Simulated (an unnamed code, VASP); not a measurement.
# HfTeSe in two plane-wave programs, part 2 of 2

Wanted: the spread between two codes on one cell, functional and k mesh. The cell is taken from a series of runs on this material, whose earlier steps may have relaxed, scaled, displaced or heated it; both programs get it as it stands.

VASP 6.6.1 and the unnamed code.

So far: Set-up; the unnamed code: zone-centre phonons, PBEsol.

### 3. VASP: zone-centre phonons, PBEsol

Level of this step: PBEsol; plane waves and PAW (Hf_pv, Se, Te) (VASP).

The same cell, functional, mesh and smearing now go to VASP, with its own data sets.

Lines of VASP's logs that name or quote its potential files are left out.

Input file INCAR:

```
SYSTEM = HfTeSe
PREC = Accurate
ENCUT = 500
EDIFF = 1E-08
NELM = 120
ISMEAR = 1
SIGMA = 0.2
LREAL = .FALSE.
ALGO = Normal
GGA = PS
NBANDS = 17
LASPH = .TRUE.
LORBIT = 11
LWAVE = .FALSE.
LCHARG = .FALSE.
ISIF = 2
IBRION = 8
GGA_COMPAT = .FALSE.
NELMDL = -8
KPAR = 2
```

Input file POSCAR:

```
HfTeSe
1.0
    3.7926951833      0.0000000000      0.0000000000
   -1.8963475917      3.3174160813      0.0000000000
    0.0000000000      0.0000000000     30.0000000000
Hf Se Te
1 1 1
Direct
    0.0001013377      0.0002026754      0.3364670735
    0.3323719706      0.6647439411      0.3855423741
    0.6675266918      0.3350533835      0.2746572190
```

Input file KPOINTS:

```
Automatic mesh
0
Gamma
12 12 1
0 0 0
```

Potentials, in the order of the species: Hf_pv, Se and Te (PBE family, release 64).

Started as:

```console
> mpirun -np 2 vasp_std
```

Numbers of over 12 decimals in the logs are rounded to 6 here.

The log of the run:

```text
[banner, memory and clock lines left out]
running    2 mpi-ranks, on    1 nodes
 distrk:  each k-point on    1 cores,    2 groups
 distr:  one band on    1 cores,    1 groups

 POSCAR found type information on POSCAR HfSeTe
 POSCAR found :  3 types and       3 ions
|                                                                             |
|               ----> ADVICE to this user running VASP <----                  |
|                                                                             |
|     You enforced a specific xc type in the INCAR file but a different       |
|     [... a line on the potential file left out ...]
|     I HOPE YOU KNOW WHAT YOU ARE DOING!                                     |
|                                                                             |

 LDA part: xc-table for (Slater+PW92), standard interpolation
 POSCAR, INCAR and KPOINTS ok, starting setup
 FFT: planning ... GRIDC
 FFT: planning ... GRID_SOFT
 FFT: planning ... GRID
 WAVECAR not read
 entering main loop
       N       E                     dE             d eps       ncg     rms          rms(c)
DAV:   1     0.100144735272E+03    0.10014E+03   -0.87253E+03  1822   0.874E+02
DAV:   2    -0.107588896888E+02   -0.11090E+03   -0.10812E+03  1998   0.154E+02
DAV:   3    -0.219272670603E+02   -0.11168E+02   -0.11134E+02  2128   0.488E+01
DAV:   4    -0.221333332730E+02   -0.20607E+00   -0.20580E+00  2259   0.788E+00
DAV:   5    -0.221362178609E+02   -0.28846E-02   -0.28836E-02  2289   0.788E-01
DAV:   6    -0.221362754641E+02   -0.57603E-04   -0.57601E-04  2316   0.884E-02
DAV:   7    -0.221362762222E+02   -0.75810E-06   -0.75833E-06  2259   0.102E-02
DAV:   8    -0.221362762380E+02   -0.15816E-07   -0.15573E-07  2283   0.128E-03    0.459E+01
DAV:   9    -0.211329197271E+02    0.10034E+01   -0.31434E+00  1627   0.785E+00    0.324E+01
DAV:  10    -0.210733140353E+02    0.59606E-01   -0.17210E+00  1964   0.682E+00    0.901E+00
DAV:  11    -0.210043024270E+02    0.69012E-01   -0.36957E-01  1878   0.307E+00    0.135E+00
DAV:  12    -0.210016016981E+02    0.27007E-02   -0.38156E-02  1971   0.100E+00    0.652E-01
DAV:  13    -0.210011576106E+02    0.44409E-03   -0.34653E-03  1913   0.321E-01    0.152E-01
DAV:  14    -0.210010090678E+02    0.14854E-03   -0.35300E-04  2094   0.915E-02    0.840E-02
[...]
DAV:  24    -0.210017323507E+02   -0.86797E-05   -0.27537E-07  1754   0.121E-03    0.614E-04
DAV:  25    -0.210017352382E+02   -0.28875E-05   -0.44606E-08  1830   0.550E-04    0.206E-04
DAV:  26    -0.210017368271E+02   -0.15889E-05   -0.23513E-08  1665   0.378E-04    0.164E-04
DAV:  27    -0.210017375358E+02   -0.70869E-06   -0.78567E-09  1540   0.244E-04    0.942E-05
DAV:  28    -0.210017376950E+02   -0.15920E-06   -0.28341E-10  1735   0.956E-05    0.882E-05
DAV:  29    -0.210017377344E+02   -0.39410E-07    0.70278E-10  1454   0.370E-05    0.373E-05
DAV:  30    -0.210017377599E+02   -0.25561E-07    0.67474E-10  1394   0.338E-05    0.121E-05
DAV:  31    -0.210017377624E+02   -0.24127E-08    0.79680E-10  1204   0.106E-05
   1 F= -.21001738E+02 E0= -.21000943E+02  d E =-.238375E-02
 Linear response reoptimize wavefunctions to high precision
DAV:   1    -0.210017377644E+02   -0.19986E-08    0.79499E-10  1364   0.723E-06
DAV:   2    -0.210017377644E+02   -0.39108E-10    0.79441E-10   948   0.254E-06
 Linear response DOF=           9
 Linear response progress:
  Degree of freedom:   1/  9
       N       E                     dE             d eps       ncg     rms          rms(c)
RMM:   1    -0.216068559304E+00   -0.21607E+00    0.44586E+00  2694   0.131E+01
RMM:   2    -0.223444447221E+00   -0.73759E-02   -0.40488E-02  3828   0.128E+00    0.516E-01
RMM:   3    -0.223074799390E+00    0.36965E-03   -0.20929E-03  5472   0.218E-01    0.176E-01
RMM:   4    -0.222747859773E+00    0.32694E-03   -0.19749E-04  5484   0.702E-02    0.134E-01
RMM:   5    -0.222391786214E+00    0.35607E-03   -0.44024E-05  5217   0.422E-02    0.987E-03
RMM:   6    -0.222368041852E+00    0.23744E-04   -0.52450E-06  5851   0.117E-02    0.636E-03
[...]
RMM:  10    -0.810619346892E-01    0.54274E-06   -0.62937E-08  2617   0.301E-04    0.679E-05
RMM:  11    -0.810616365598E-01    0.29813E-06   -0.18861E-07  2783   0.185E-04    0.299E-05
RMM:  12    -0.810616605263E-01   -0.23966E-07   -0.18075E-07  2956   0.130E-04    0.444E-05
RMM:  13    -0.810616218656E-01    0.38661E-07   -0.24148E-07  2710   0.116E-04    0.325E-05
RMM:  14    -0.810616205840E-01    0.12816E-08   -0.25135E-07  2821   0.106E-04    0.313E-06
RMM:  15    -0.810616226005E-01   -0.20165E-08   -0.24495E-07  2553   0.105E-04    0.195E-06
RMM:  16    -0.810616263163E-01   -0.37158E-08   -0.24758E-07  2439   0.105E-04    0.245E-06
RMM:  17    -0.810616251328E-01    0.11835E-08   -0.24436E-07  2333   0.104E-04    0.852E-07
RMM:  18    -0.810616242563E-01    0.87645E-09   -0.24773E-07  2443   0.104E-04    0.357E-07
RMM:  19    -0.810616244057E-01   -0.14933E-09   -0.24765E-07  2131   0.103E-04    0.625E-07
RMM:  20    -0.810616240313E-01    0.37435E-09   -0.24869E-07  2017   0.103E-04    0.186E-07
RMM:  21    -0.810616240632E-01   -0.31872E-10   -0.24783E-07  2011   0.103E-04    0.163E-07
RMM:  22    -0.810616242585E-01   -0.19532E-09   -0.24672E-07  2046   0.103E-04    0.204E-07
[...]
RMM:  20    -0.115700741153E+00   -0.21495E-08   -0.16964E-07  2391   0.875E-05    0.113E-06
RMM:  21    -0.115700741850E+00   -0.69693E-09   -0.16974E-07  2251   0.871E-05    0.379E-07
RMM:  22    -0.115700742700E+00   -0.85023E-09   -0.16882E-07  2186   0.870E-05    0.199E-07
RMM:  23    -0.115700742834E+00   -0.13389E-09   -0.17063E-07  2099   0.869E-05    0.143E-07
RMM:  24    -0.115700742680E+00    0.15403E-09   -0.17001E-07  2193   0.869E-05    0.124E-07
RMM:  25    -0.115700742565E+00    0.11465E-09   -0.17107E-07  1895   0.867E-05    0.102E-07
RMM:  26    -0.115700742222E+00    0.34398E-09   -0.17033E-07  1973   0.867E-05    0.521E-08
 first order change of Fermi-energy  -0.88113E+00
 force on displaced ion       2 direction 3 :  -0.000   0.090  -8.239
 Linear response progress:
  Degree of freedom:   7/  9
       N       E                     dE             d eps       ncg     rms          rms(c)
RMM:   1    -0.414686224430E-01   -0.41469E-01    0.34722E-02  6189   0.911E-01
RMM:   2    -0.424205966516E-01   -0.95197E-03   -0.17579E-03  4719   0.200E-01    0.248E-01
RMM:   3    -0.425134388085E-01   -0.92842E-04   -0.20066E-04  4438   0.706E-02    0.156E-01
RMM:   4    -0.427167574937E-01   -0.20332E-03   -0.77877E-05  4379   0.465E-02    0.103E-02
RMM:   5    -0.426909190807E-01    0.25838E-04   -0.48869E-06  4631   0.117E-02    0.624E-03
RMM:   6    -0.426773830859E-01    0.13536E-04   -0.87360E-07  4585   0.489E-03    0.227E-03
RMM:   7    -0.426787302016E-01   -0.13471E-05   -0.90581E-08  4814   0.149E-03    0.154E-03
RMM:   8    -0.426769690597E-01    0.17611E-05   -0.55466E-08  4601   0.633E-04    0.548E-04
RMM:   9    -0.426772858328E-01   -0.31677E-06   -0.55900E-08  4926   0.269E-04    0.274E-04
RMM:  10    -0.426773389614E-01   -0.53129E-07   -0.85535E-08  4862   0.148E-04    0.806E-05
RMM:  11    -0.426773157106E-01    0.23251E-07   -0.10043E-07  5055   0.965E-05    0.158E-05
RMM:  12    -0.426772958708E-01    0.19840E-07   -0.10873E-07  4988   0.831E-05    0.929E-06
RMM:  13    -0.426772882964E-01    0.75745E-08   -0.12067E-07  4690   0.802E-05    0.205E-06
RMM:  14    -0.426772905802E-01   -0.22838E-08   -0.12037E-07  3882   0.777E-05    0.795E-07
RMM:  15    -0.426772899547E-01    0.62550E-09   -0.11819E-07  3052   0.774E-05    0.219E-07
RMM:  16    -0.426772897823E-01    0.17236E-09   -0.12078E-07  2777   0.773E-05    0.706E-08
 first order change of Fermi-energy  -0.80680E-03
 force on displaced ion       3 direction 1 :  -2.846  -0.001   0.001
 Linear response progress:
  Degree of freedom:   8/  9
       N       E                     dE             d eps       ncg     rms          rms(c)
RMM:   1    -0.416438456221E-01   -0.41644E-01    0.36036E-02  3584   0.912E-01
RMM:   2    -0.426471768802E-01   -0.10033E-02   -0.17729E-03  2727   0.201E-01    0.251E-01
RMM:   3    -0.427417010122E-01   -0.94524E-04   -0.19483E-04  2570   0.702E-02    0.157E-01
RMM:   4    -0.429467719121E-01   -0.20507E-03   -0.78897E-05  2522   0.467E-02    0.105E-02
RMM:   5    -0.429197397272E-01    0.27032E-04   -0.47667E-06  2680   0.118E-02    0.635E-03
RMM:   6    -0.429068136539E-01    0.12926E-04   -0.83274E-07  2665   0.483E-03    0.230E-03
RMM:   7    -0.429079461815E-01   -0.11325E-05   -0.10303E-07  2769   0.145E-03    0.158E-03
RMM:   8    -0.429063429141E-01    0.16033E-05    0.34536E-08  2670   0.599E-04    0.603E-04
RMM:   9    -0.429064032293E-01   -0.60315E-07   -0.10341E-07  2890   0.256E-04    0.253E-04
RMM:  10    -0.429065590039E-01   -0.15577E-06   -0.15419E-07  2781   0.140E-04    0.115E-04
RMM:  11    -0.429065380214E-01    0.20982E-07   -0.14467E-07  2845   0.917E-05    0.966E-06
RMM:  12    -0.429065196448E-01    0.18377E-07   -0.16071E-07  2811   0.771E-05    0.115E-05
RMM:  13    -0.429065064093E-01    0.13235E-07   -0.17647E-07  2644   0.721E-05    0.269E-06
RMM:  14    -0.429065086684E-01   -0.22591E-08   -0.17375E-07  2444   0.687E-05    0.219E-06
RMM:  15    -0.429065096924E-01   -0.10239E-08   -0.17415E-07  2482   0.699E-05    0.127E-06
RMM:  16    -0.429065091063E-01    0.58610E-09   -0.17222E-07  2231   0.682E-05    0.894E-07
RMM:  17    -0.429065096865E-01   -0.58021E-09   -0.17535E-07  2369   0.684E-05    0.279E-07
RMM:  18    -0.429065098137E-01   -0.12728E-09   -0.17530E-07  1975   0.676E-05    0.143E-07
RMM:  19    -0.429065098966E-01   -0.82859E-10   -0.17649E-07  1892   0.675E-05    0.126E-07
RMM:  20    -0.429065097863E-01    0.11027E-09   -0.17498E-07  2000   0.676E-05    0.789E-08
 first order change of Fermi-energy  -0.60621E-02
 force on displaced ion       3 direction 2 :   0.000  -2.879   0.067
 Linear response progress:
  Degree of freedom:   9/  9
       N       E                     dE             d eps       ncg     rms          rms(c)
RMM:   1    -0.792978389222E-01   -0.79298E-01    0.59282E-02  3522   0.970E-01
RMM:   2    -0.796381959181E-01   -0.34036E-03   -0.24621E-03  2791   0.240E-01    0.492E-01
RMM:   3    -0.795530813894E-01    0.85115E-04   -0.29017E-04  2511   0.851E-02    0.296E-01
RMM:   4    -0.796363677238E-01   -0.83286E-04   -0.99828E-05  2486   0.448E-02    0.494E-02
RMM:   5    -0.796157118861E-01    0.20656E-04   -0.15954E-05  2499   0.189E-02    0.130E-02
RMM:   6    -0.796057197270E-01    0.99922E-05   -0.16372E-06  2638   0.612E-03    0.763E-03
RMM:   7    -0.795980173667E-01    0.77024E-05   -0.55810E-07  2704   0.308E-03    0.287E-03
RMM:   8    -0.796027452239E-01   -0.47279E-05   -0.89145E-08  2624   0.130E-03    0.217E-03
RMM:   9    -0.796037369543E-01   -0.99173E-06   -0.41949E-08  2829   0.471E-04    0.151E-03
RMM:  10    -0.796040424527E-01   -0.30550E-06   -0.20568E-08  2620   0.350E-04    0.600E-04
RMM:  11    -0.796054322140E-01   -0.13898E-05   -0.28724E-08  2599   0.282E-04    0.210E-04
RMM:  12    -0.796057952045E-01   -0.36299E-06   -0.64953E-09  2754   0.169E-04    0.210E-04
RMM:  13    -0.796067864882E-01   -0.99128E-06   -0.94366E-09  2874   0.323E-04    0.956E-05
RMM:  14    -0.796068596162E-01   -0.73128E-07   -0.44951E-09  2788   0.962E-05    0.492E-05
RMM:  15    -0.796069613211E-01   -0.10170E-06    0.16514E-08  2928   0.107E-04    0.519E-05
RMM:  16    -0.796069501163E-01    0.11205E-07    0.20856E-08  2863   0.692E-05    0.339E-05
RMM:  17    -0.796069318953E-01    0.18221E-07    0.81090E-09  2962   0.673E-05    0.995E-06
RMM:  18    -0.796069310556E-01    0.83964E-09   -0.13762E-09  2732   0.492E-05    0.372E-06
 first order change of Fermi-energy  -0.70625E+00
 force on displaced ion       3 direction 3 :  -0.000   0.058  -8.644
 Linear response finished
```

Parts of OUTCAR (step 3):

```text
ion  position               nearest neighbor table
   1  0.000  0.000  0.336-   2 2.65   2 2.65   2 2.65   3 2.88   3 2.88   3 2.88
   2  0.332  0.665  0.386-   1 2.65   1 2.65   1 2.65
   3  0.668  0.335  0.275-   1 2.88   1 2.88   1 2.88

  LATTYP: Found a base centered orthorhombic cell.
 ALAT       =     3.7926951833
 B/A-ratio  =     1.7493713156
 C/A-ratio  =     7.9099422838

 Subroutine GETGRP returns: Found  2 space group operations
 (whereof  2 operations were pure point group operations)

The static configuration has the point symmetry C_1h.

 Found     43 irreducible k-points:

   k-points           NKPTS =     43   k-points in BZ     NKDIM =     43   number of bands    NBANDS=     17

   dimension x,y,z NGX =    28 NGY =   28 NGZ =  224
   dimension x,y,z NGXF=    56 NGYF=   56 NGZF=  448

   ENCUT  =  500.0 eV  36.75 Ry    6.06 a.u.   6.91  6.97 54.70*2*pi/ulx,y,z

   NELECT =      22.0000    total number of electrons

 k-points in reciprocal lattice and weights: Automatic mesh
   0.00000000  0.00000000  0.00000000       0.007
   0.08333333  0.00000000  0.00000000       0.028
   0.16666667  0.00000000  0.00000000       0.028
   0.25000000 -0.00000000  0.00000000       0.028
   0.33333333  0.00000000  0.00000000       0.028
   0.41666667  0.00000000  0.00000000       0.028
   0.50000000 -0.00000000  0.00000000       0.014
   0.00000000  0.08333333  0.00000000       0.014
   0.08333333  0.08333333  0.00000000       0.028
[...]
0.16666667  0.41666667  0.00000000       0.014
   0.00000000  0.50000000  0.00000000       0.007

 average (electrostatic) potential at core
       1 -45.8033       2 -60.8927       3 -96.4689

  Total       -0.1396866     -0.4746597     -0.0710748      0.0000000      0.0004605     -0.0000000
  in kB       -0.5929203     -2.0147624     -0.3016874      0.0000000      0.0019548     -0.0000000
  external PRESSURE =      -0.9697900 kB  Pullay stress =       0.0000000 kB

  energy-cutoff  :      500.00
  volume of cell :      377.46
      direct lattice vectors                 reciprocal lattice vectors
     3.792695183  0.000000000  0.000000000     0.263664743  0.150719713  0.000000000
    -1.896347592  3.317416081  0.000000000     0.000000000  0.301439426  0.000000000
     0.000000000  0.000000000 30.000000000     0.000000000  0.000000000  0.033333333

 POSITION                                       TOTAL-FORCE (eV/Angst)
 -----------------------------------------------------------------------------------
      0.00000      0.00067     10.09401        -0.000000      0.000202      0.016067
      0.00000      2.20523     11.56627         0.000000     -0.000026     -0.028260
      1.89635      1.11151      8.23972         0.000000     -0.000176      0.012193
 -----------------------------------------------------------------------------------
    total drift:                               -0.000000      0.000099     -0.000046

 Eigenvectors and eigenvalues of the dynamical matrix
 ----------------------------------------------------

   1 f  =    6.246284 THz    39.246557 2PiTHz  208.353593 cm-1    25.832542 meV
             X         Y         Z           dx          dy          dz
      0.000000  0.000672 10.094012    -0.000000    0.012513   -0.684070
      0.000000  2.205232 11.566271     0.000000   -0.015425    0.673480
      1.896348  1.111511  8.239717     0.000000   -0.002558    0.279413

   2 f  =    4.782710 THz    30.050651 2PiTHz  159.534023 cm-1    19.779689 meV
             X         Y         Z           dx          dy          dz
      0.000000  0.000672 10.094012    -0.000000    0.001718    0.261252
      0.000000  2.205232 11.566271     0.000000   -0.014513    0.583856
      1.896348  1.111511  8.239717    -0.000000    0.009586   -0.768475

   3 f  =    4.227698 THz    26.563409 2PiTHz  141.020821 cm-1    17.484346 meV
             X         Y         Z           dx          dy          dz
      0.000000  0.000672 10.094012    -0.000000    0.398983    0.008397
      0.000000  2.205232 11.566271     0.000000   -0.888275   -0.021331
      1.896348  1.111511  8.239717    -0.000000    0.226283    0.007138

   4 f  =    4.221594 THz    26.525057 2PiTHz  140.817216 cm-1    17.459102 meV
             X         Y         Z           dx          dy          dz
      0.000000  0.000672 10.094012    -0.391291   -0.000000   -0.000000
      0.000000  2.205232 11.566271     0.889453    0.000000    0.000000
      1.896348  1.111511  8.239717    -0.236146   -0.000000   -0.000000

   5 f  =    2.727264 THz    17.135906 2PiTHz   90.971740 cm-1    11.279053 meV
             X         Y         Z           dx          dy          dz
      0.000000  0.000672 10.094012     0.000000   -0.613394   -0.007744
      0.000000  2.205232 11.566271     0.000000   -0.075302    0.001365
      1.896348  1.111511  8.239717    -0.000000    0.786096    0.008261

   6 f  =    2.695090 THz    16.933751 2PiTHz   89.898531 cm-1    11.145992 meV
             X         Y         Z           dx          dy          dz
      0.000000  0.000672 10.094012    -0.618275   -0.000000   -0.000000
      0.000000  2.205232 11.566271    -0.064017   -0.000000    0.000000
      1.896348  1.111511  8.239717     0.783350    0.000000    0.000000

   7 f/i=    0.001044 THz     0.006560 2PiTHz    0.034826 cm-1     0.004318 meV
             X         Y         Z           dx          dy          dz
      0.000000  0.000672 10.094012     0.000000   -0.057727   -0.678484
      0.000000  2.205232 11.566271     0.000000   -0.038498   -0.451219
      1.896348  1.111511  8.239717     0.000000   -0.048606   -0.573484

   8 f/i=    0.002701 THz     0.016973 2PiTHz    0.090105 cm-1     0.011172 meV
             X         Y         Z           dx          dy          dz
      0.000000  0.000672 10.094012    -0.000000   -0.679020    0.057666
      0.000000  2.205232 11.566271    -0.000000   -0.450962    0.038482
      1.896348  1.111511  8.239717    -0.000000   -0.573052    0.048692

   9 f/i=    0.003263 THz     0.020500 2PiTHz    0.108829 cm-1     0.013493 meV
             X         Y         Z           dx          dy          dz
      0.000000  0.000672 10.094012     0.681635   -0.000000    0.000000
      0.000000  2.205232 11.566271     0.452521   -0.000000    0.000000
      1.896348  1.111511  8.239717     0.574976   -0.000000    0.000000

 ELASTIC MODULI CONTR FROM IONIC RELAXATION (kBar)
 Direction    XX          YY          ZZ          XY          YZ          ZX
 --------------------------------------------------------------------------------
 XX         -95.4177    -58.4474   -132.7318      0.0000     47.7920     -0.0000
 YY         -58.4474    -89.6701   -128.7497      0.0000    -43.9733      0.0000
 ZZ        -132.7318   -128.7497   -229.7957      0.0000      1.4490     -0.0000
 XY           0.0000      0.0000      0.0000    -20.7430      0.0000     47.6461
 YZ          47.7920    -43.9733      1.4490      0.0000   -127.5731      0.0000
 ZX          -0.0000      0.0000     -0.0000     47.6461      0.0000   -111.7488
 --------------------------------------------------------------------------------
```

### 4. Side by side

Known differences besides the potentials themselves: the unnamed code cuts the interaction across the vacuum, VASP repeats the sheet without a dipole correction; the data sets hold 58 valence electrons in the unnamed code (on its PAW soft_1 files) and 22 in VASP; the cutoff is 420 eV in the unnamed code and 500 eV in VASP; the unnamed code makes its cores anew for this functional, VASP keeps those of its PBE data sets. Total energies have different zeros and are not compared.

The two programs side by side:

```
             quantity  unnamed  VASP  difference
optical mode 1 (cm⁻¹)    90.3   89.9     +0.42 %
optical mode 2 (cm⁻¹)    91.3   91.0     +0.40 %
optical mode 3 (cm⁻¹)   141.0  140.8     +0.14 %
optical mode 4 (cm⁻¹)   141.2  141.0     +0.16 %
optical mode 5 (cm⁻¹)   159.3  159.5     -0.17 %
optical mode 6 (cm⁻¹)   208.4  208.4     +0.02 %
```

Modes are paired by rising frequency, not by their patterns, so a pair may set unlike modes beside each other; they are those without the splitting of longitudinal modes. Where the cell holds vacuum, a pressure given here is an average over it and none of the material.

### 5. What came out

```json
{
  "r.m.s. difference of the optical zone-centre modes, each program's sorted by frequency (zone-centre phonons, PBEsol)": "0.27 cm⁻¹"
}
```

What this shows: The r.m.s. difference of the optical zone-centre modes, each program's sorted by frequency is 0.27 cm⁻¹ (zone-centre phonons, PBEsol). The data sets hold unlike numbers of valence electrons (58 in the unnamed code and 22 in VASP), so part of the differences may come from the potentials. Such differences can come from data sets, numerical settings and the points named under the comparisons, not from the functional's error against experiment.

[Lines on the potential files, build, host, timing and source positions are cut from VASP's logs without a mark.]

[Logs are printed without paths, hosts, clocks, repeated set-up lines and the standing remarks that a program may print on its own settings, such as how far it seeks lower states.]

[Hosts, paths, dates, database ids (printed as entryN), source tags and the programs' standing remarks are cut or masked in the printed files.]

[VASP runs that did not converge can be left out without a line of their own.]
